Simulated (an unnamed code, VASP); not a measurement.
# Ni4Cl (Cl/Ni(111)): VASP beside the unnamed code, part 3 of 3

One calculation is typed for both programs; each brings its own data sets. How far apart do they land? Of the first pair: The structure shown is the start of the unnamed-code relaxation below; VASP solves that cell, so the two are compared at the walk's first step.

VASP 6.6.1 and the unnamed code.

So far. Step 5 (unnamed code: relaxation, PBE): This is the run of step 2 again, met here at its other cell.

## 10. VASP: single point, PBE, relaxed atoms in a fixed cell, pair 3

Level of this step: PBE, spin-polarised from a ferromagnetic start; plane waves and PAW (Ni, Cl) (VASP).

The same cell, functional, mesh and smearing now go to VASP, with its own data sets.

Contents of INCAR:

```
SYSTEM = Ni16Cl
PREC = Accurate
ENCUT = 520
EDIFF = 1E-06
NELM = 200
ISMEAR = -1
SIGMA = 0.1
LREAL = .FALSE.
ALGO = Normal
GGA = PE
NBANDS = 119
ISPIN = 2
MAGMOM = 0.7 0.71 0.72 0.67 0.7 0.72 0.72 0.67 0.7 0.72 0.72 0.67 0.7 0.72 0.6 0.74 0.05
LASPH = .TRUE.
LMAXMIX = 4
LORBIT = 11
LWAVE = .FALSE.
LCHARG = .FALSE.
ISIF = 2
LDIPOL = .TRUE.
IDIPOL = 3
DIPOL = 0.5 0.5 0.475
LVHAR = .TRUE.
GGA_COMPAT = .FALSE.
NELMDL = -8
KPAR = 4
```

Contents of POSCAR:

```
Ni16Cl
1.0
    4.9780317395      0.0000000000      0.0000000000
    2.4890158698      4.3111019473      0.0000000000
    0.0000000000      0.0000000000     25.8942461607
Ni Cl
16 1
Direct
    0.0000000000      0.0000000000      0.3475675617
    0.1666666667      0.1666666667      0.4260511342
    0.3325845520      0.3325845520      0.5037124496
    0.9974854393      0.9974854393      0.5830888431
    0.0000000000      0.5000000000      0.3475675617
    0.1666666667      0.6666666667      0.4260511342
    0.3325845520      0.8348308962      0.5037124496
    0.9974854393      0.5050291214      0.5830888431
    0.5000000000      0.0000000000      0.3475675617
    0.6666666667      0.1666666667      0.4260511342
    0.8348308962      0.3325845520      0.5037124496
    0.5050291214      0.9974854393      0.5830888431
    0.5000000000      0.5000000000      0.3475675617
    0.6666666667      0.6666666667      0.4260511342
    0.8333333334      0.8333333334      0.5064356817
    0.5000000000      0.5000000000      0.5788307124
    0.1666666667      0.1666666667      0.6510358458
```

Contents of KPOINTS:

```
Automatic mesh
0
Gamma
6 6 1
0 0 0
```

Potentials, in the order of the species: Ni and Cl (PBE family, release 64).

Launch:

```bash
$ mpirun -np 4 vasp_std
```

Numbers of over 12 decimals in the logs are rounded to 6 here.

Output:

```text
[banner, memory and clock lines left out]
running    4 mpi-ranks, on    1 nodes
[...]
|                                                                             |
|               ----> ADVICE to this user running VASP <----                  |
|                                                                             |
|     You have a (more or less) 'large supercell' and for larger cells it     |
|     might be more efficient to use real-space projection operators.         |
|     Therefore, try LREAL= Auto in the INCAR file.                           |
|     Mind: For very accurate calculation, you might also keep the            |
|     reciprocal projection scheme (i.e. LREAL=.FALSE.).                      |
|                                                                             |

 LDA part: xc-table for (Slater+PW92), standard interpolation
 POSCAR, INCAR and KPOINTS ok, starting setup
[...]
entering main loop
       N       E                     dE             d eps       ncg     rms          rms(c)
DAV:   1     0.130943686517E+04    0.13094E+04   -0.71885E+04  3332   0.147E+03
DAV:   2     0.466469421989E+02   -0.12628E+04   -0.11851E+04  3332   0.335E+02
DAV:   3    -0.930775729357E+02   -0.13972E+03   -0.12455E+03  3605   0.145E+02
DAV:   4    -0.101681415120E+03   -0.86038E+01   -0.84087E+01  3656   0.349E+01
[...]
DAV:  58    -0.866655354559E+02   -0.25530E-05   -0.43125E-09  2181   0.373E-04    0.145E-04
DAV:  59    -0.866655371207E+02   -0.16648E-05   -0.29001E-09  2212   0.219E-04    0.115E-04
DAV:  60    -0.866655378698E+02   -0.74914E-06   -0.76349E-10  2210   0.160E-04
   1 F= -.86665538E+02 E0= -.86200205E+02  d E =-.930667E+00  mag=    10.3441
```

Hardware: 4 MPI ranks of Intel Xeon Platinum 8488C (Sapphire Rapids), shared host.

OUTCAR, selected parts (step 10):

```text
  Total       -3.5064578     -3.5064578     -1.0867074     -0.0000000      0.0000000      0.0000000
  in kB      -10.1095069    -10.1095069     -3.1330979     -0.0000000      0.0000000      0.0000000
  external PRESSURE =      -7.7840373 kB  Pullay stress =       0.0000000 kB

 POSITION                                       TOTAL-FORCE (eV/Angst)
 -----------------------------------------------------------------------------------
      0.00000      0.00000      9.00000        -0.008942     -0.005162      0.152097
      1.24451      0.71852     11.03227         0.000000      0.000000     -0.195846
      2.48342      1.43381     13.04325         0.015438      0.008913     -0.004922
      7.44827      4.30026     15.09865        -0.011258     -0.006500      0.002213
      1.24451      2.15555      9.00000         0.000000      0.010325      0.152097
      2.48902      2.87407     11.03227        -0.051996      0.030020     -0.130287
      3.73352      3.59904     13.04325        -0.000000     -0.017826     -0.004922
      6.22254      2.17723     15.09865         0.000000      0.013000      0.002213
      2.48902      0.00000      9.00000         0.008942     -0.005162      0.152097
      3.73352      0.71852     11.03227        -0.000000     -0.060039     -0.130287
      4.98362      1.43381     13.04325        -0.015438      0.008913     -0.004922
      4.99681      4.30026     15.09865         0.011258     -0.006500      0.002213
      3.73352      2.15555      9.00000         0.000000      0.000000      0.118720
      4.97803      2.87407     11.03227         0.051996      0.030020     -0.130287
[...]
-----------------------------------------------------------------------------------
    total drift:                               -0.000003     -0.000002      0.002255

  FREE ENERGIE OF THE ION-ELECTRON SYSTEM (eV)
  ---------------------------------------------------
  free  energy   TOTEN  =       -86.6655378698 eV

  energy  without entropy=      -85.7348711683  energy(sigma->0) =      -86.20020452

 magnetization (x)
# of ion       s       p       d       tot
------------------------------------------
    1       -0.006  -0.023   0.688   0.658
    2       -0.008  -0.025   0.702   0.670
    3       -0.006  -0.024   0.707   0.677
    4       -0.008  -0.022   0.662   0.631
    5       -0.006  -0.023   0.688   0.658
    6       -0.006  -0.025   0.704   0.672
    7       -0.006  -0.024   0.707   0.677
    8       -0.008  -0.022   0.662   0.631
    9       -0.006  -0.023   0.688   0.658
   10       -0.006  -0.025   0.704   0.672
   11       -0.006  -0.024   0.707   0.677
   12       -0.008  -0.022   0.662   0.631
   13       -0.005  -0.023   0.695   0.667
[...]
--------------------------------------------------
tot         -0.109  -0.323  10.998  10.566

[... 3 further parts left out ...]
[key lines of the parts left out:]
E-fermi :  -0.1214
```

## 11. Differences

What differs besides the data sets and the points named for the pairs above, as far as they apply: the data sets hold 295 valence electrons in the unnamed code (on its default PAW (the set named soft_2) files) and 167 in VASP. Total energies have different zeros and are not compared.

Both answers:

| quantity | unnamed code | VASP | difference |
| --- | --- | --- | --- |
| total moment (μB) | 10.57 | 10.34 | +0.22 |
| moment on Ni16 (μB) | 0.74 | 0.70 | +0.04 |
| moment on Ni3 (μB) | 0.72 | 0.68 | +0.05 |
| moment on Ni11 (μB) | 0.72 | 0.68 | +0.05 |
| moment on Ni7 (μB) | 0.72 | 0.68 | +0.05 |
| moment on Ni10 (μB) | 0.71 | 0.67 | +0.04 |
| moment on Ni14 (μB) | 0.71 | 0.67 | +0.04 |
| moment on Ni6 (μB) | 0.71 | 0.67 | +0.04 |
| moment on Ni2 (μB) | 0.71 | 0.67 | +0.04 |
| work function, lower of the two faces (eV) | 4.97 | 4.98 | 0.00 |
| work function, higher of the two faces (eV) | 5.08 | 5.06 | +0.02 |

Forces on 10 of the 17 atoms, those with the largest forces and the largest differences (eV/Å; atoms numbered as in POSCAR):

| atom | unnamed code x, y, z | VASP x, y, z |
| --- | --- | --- |
| Ni1 | -0.010, -0.006, 0.152 | -0.009, -0.005, 0.152 |
| Ni2 | 0.000, 0.000, -0.197 | 0.000, 0.000, -0.196 |
| Ni4 | -0.008, -0.004, 0.006 | -0.011, -0.006, 0.002 |
| Ni5 | 0.000, 0.012, 0.152 | 0.000, 0.010, 0.152 |
| Ni6 | -0.052, 0.030, -0.132 | -0.052, 0.030, -0.130 |
| Ni8 | 0.000, 0.009, 0.006 | 0.000, 0.013, 0.002 |
| Ni9 | 0.010, -0.006, 0.152 | 0.009, -0.005, 0.152 |
| Ni10 | 0.000, -0.060, -0.132 | 0.000, -0.060, -0.130 |
| Ni12 | 0.008, -0.004, 0.006 | 0.011, -0.006, 0.002 |
| Ni14 | 0.052, 0.030, -0.132 | 0.052, 0.030, -0.130 |

The forces differ by 1.7 meV/Å r.m.s., which is 2.8 % of the r.m.s. force of 0.060 eV/Å (both taken over all components). Where the cell holds vacuum, a pressure given here is an average over it and none of the material.

## 12. Results

| Item | Value |
| --- | --- |
| r.m.s. force difference (single point, PBE, start cell, pair 1) | 1.3 % of the r.m.s. force |
| difference in total moment (single point, PBE, relaxed atoms in a fixed cell, pair 2) | 1.8 μB |
| r.m.s. force difference (single point, PBE, relaxed atoms in a fixed cell, pair 2) | 20 meV/Å |
| r.m.s. force difference (single point, PBE, relaxed atoms in a fixed cell, pair 3) | 1.7 meV/Å |

**Reading.** The r.m.s. force difference is 20 meV/Å (single point, PBE, relaxed atoms in a fixed cell, pair 2), beyond the 12 meV/Å picked in this series as the mark of a large difference. The data sets hold unlike numbers of valence electrons (79 in the unnamed code and 47 in VASP and 295 in the unnamed code and 167 in VASP), so part of the differences may come from the potentials. The runs of the single point, PBE, relaxed atoms in a fixed cell, pair 2 pair ended with unlike moments, so it says little about numerical agreement. By the marks of this series, far apart in the single point, PBE, relaxed atoms in a fixed cell, pair 2 pair: the r.m.s. force difference, 20 meV/Å. Single point, PBE, relaxed atoms in a fixed cell, pair 2, VASP with the data sets Ni_sv_GW and Cl and a cutoff of 510 eV: r.m.s. force difference goes from 20 to 26 meV/Å; the difference in total moment goes from 1.8 to 2.8 μB; the difference in work function, lower of the two faces goes from 0.031 to -0.088 eV; the difference in work function, higher of the two faces goes from 0.0011 to -0.0054 eV. 1 further pair of this series is not shown here. How closely two codes agree says nothing of how well the functional describes the real material.

[Lines on the potential files, build, host, timing and source positions are cut from VASP's logs without a mark.]

[Logs are printed without paths, hosts, clocks, repeated set-up lines and the standing remarks that a program may print on its own settings, such as how far it seeks lower states.]

[Hosts, paths, dates, database ids (printed as entryN), source tags and the programs' standing remarks are cut or masked in the printed files.]

[VASP runs that did not converge can be left out without a line of their own.]
